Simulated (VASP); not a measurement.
These are HSE06 screened hybrid, VASP's PBE PAW potentials (set 64) (plane waves; VASP) values and carry that method's errors.

Input for VASP

### INCAR
```
SYSTEM = BP
PREC = Accurate; ENCUT = 400; LREAL = .FALSE.
LASPH = .TRUE.; ISYM = 3
EDIFF = 1E-6; NELM = 100; ALGO = Normal
ISMEAR = 0; SIGMA = 0.01
GGA = PE; LHFCALC = .TRUE.; AEXX = 0.25
HFSCREEN = 0.2; PRECFOCK = Fast
ISIF = 2
LWAVE = .FALSE.; LCHARG = .FALSE.
```

**KPOINTS**
```
Automatic mesh
0
Gamma
5 5 5
0 0 0
```

### POSCAR
```
BP
1
    0.0000000000     2.2275470000     2.2275470000
    2.2275470000     0.0000000000     2.2275470000
    2.2275470000     2.2275470000     0.0000000000
B P
1 1
Direct
  0.0000000000   0.0000000000   0.0000000000
  0.2500000000   0.2500000000   0.2500000000
```

POTCAR, in this order: B P (PBE.64 set). Program: vasp_std.

The run wrote:

OSZICAR:
```
       N       E                     dE             d eps       ncg     rms          rms(c)
DAV:   1    -0.152823268144E+03   -0.15282E+03   -0.38070E+03   160   0.755E+02
DAV:   2    -0.174532903172E+03   -0.21710E+02   -0.21644E+02   256   0.105E+02
DAV:   3    -0.174718077362E+03   -0.18517E+00   -0.18517E+00   176   0.131E+01
DAV:   4    -0.174718534413E+03   -0.45705E-03   -0.45701E-03   280   0.695E-01
DAV:   5    -0.159148628670E+02    0.15880E+03   -0.19101E+00   176   0.106E+01    0.914E+00
DAV:   6    -0.149145748396E+02    0.10003E+01   -0.17361E+00   176   0.842E+00    0.546E+00
DAV:   7    -0.148190740341E+02    0.95501E-01   -0.64014E-01   200   0.469E+00    0.291E+00
DAV:   8    -0.148080755754E+02    0.10998E-01   -0.70980E-02   208   0.175E+00    0.157E+00
DAV:   9    -0.148004074652E+02    0.76681E-02   -0.11448E-02   224   0.751E-01    0.945E-01
DAV:  10    -0.147986860043E+02    0.17215E-02   -0.42269E-03   208   0.425E-01    0.612E-01
DAV:  11    -0.147984560759E+02    0.22993E-03   -0.85519E-04   200   0.203E-01    0.389E-01
DAV:  12    -0.147984170538E+02    0.39022E-04   -0.14123E-04   216   0.924E-02    0.234E-01
DAV:  13    -0.147984173156E+02   -0.26175E-06   -0.44784E-05   184   0.537E-02    0.136E-01
DAV:  14    -0.147984249949E+02   -0.76793E-05   -0.15378E-05   200   0.323E-02    0.777E-02
DAV:  15    -0.147984303228E+02   -0.53279E-05   -0.44572E-06   200   0.190E-02    0.440E-02
DAV:  16    -0.147984331372E+02   -0.28144E-05   -0.15478E-06   192   0.119E-02    0.253E-02
DAV:  17    -0.147984344476E+02   -0.13104E-05   -0.59259E-07   112   0.763E-03    0.146E-02
DAV:  18    -0.147984350748E+02   -0.62724E-06   -0.26257E-07    96   0.510E-03
   1 F= -.14798435E+02 E0= -.14798435E+02  d E =-.167033E-40
```

### OUTCAR
```
------------------------ aborting loop because EDIFF is reached ----------------------------------------
  FORCE on cell =-STRESS in cart. coord.  units (eV):
  Direction    XX          YY          ZZ          XY          YZ          ZX
  --------------------------------------------------------------------------------------
  Total        1.1751637      1.1751637      1.1751637      0.0000000      0.0000000      0.0000000
  in kB       85.1722888     85.1722888     85.1722888      0.0000000      0.0000000      0.0000000
  external PRESSURE =      85.1722888 kB  Pullay stress =       0.0000000 kB
  volume of cell :       22.11
      direct lattice vectors                 reciprocal lattice vectors
     0.000000000  2.227547000  2.227547000    -0.224462155  0.224462155  0.224462155
     2.227547000  0.000000000  2.227547000     0.224462155 -0.224462155  0.224462155
     2.227547000  2.227547000  0.000000000     0.224462155  0.224462155 -0.224462155
  FREE ENERGIE OF THE ION-ELECTRON SYSTEM (eV)
  ---------------------------------------------------
  free  energy   TOTEN  =       -14.7984350748 eV

  energy  without entropy=      -14.7984350748  energy(sigma->0) =      -14.79843507

  exchange ACFDT corr.  =         0.00000000  see jH, gK, PRB 81, 115126
```
(Selected blocks of OUTCAR.)

At this cut-off the stress carries a Pulay error, which pulls relaxed volumes low.

The structure is a computed database's zinc-blende BP entry, scaled to a lattice shorter than equilibrium; the large positive pressure comes mainly from this imposed compression. How the phase stands against others isn't given here. The cell was not relaxed at this level. The k-mesh is coarse (spacing up to 0.49 per Å, 2π included), so the numbers may not be converged in it. The run is one of a series of settings (KPOINTS 5×5×5 Γ-centred mesh against the base run), some of them coarse on purpose.
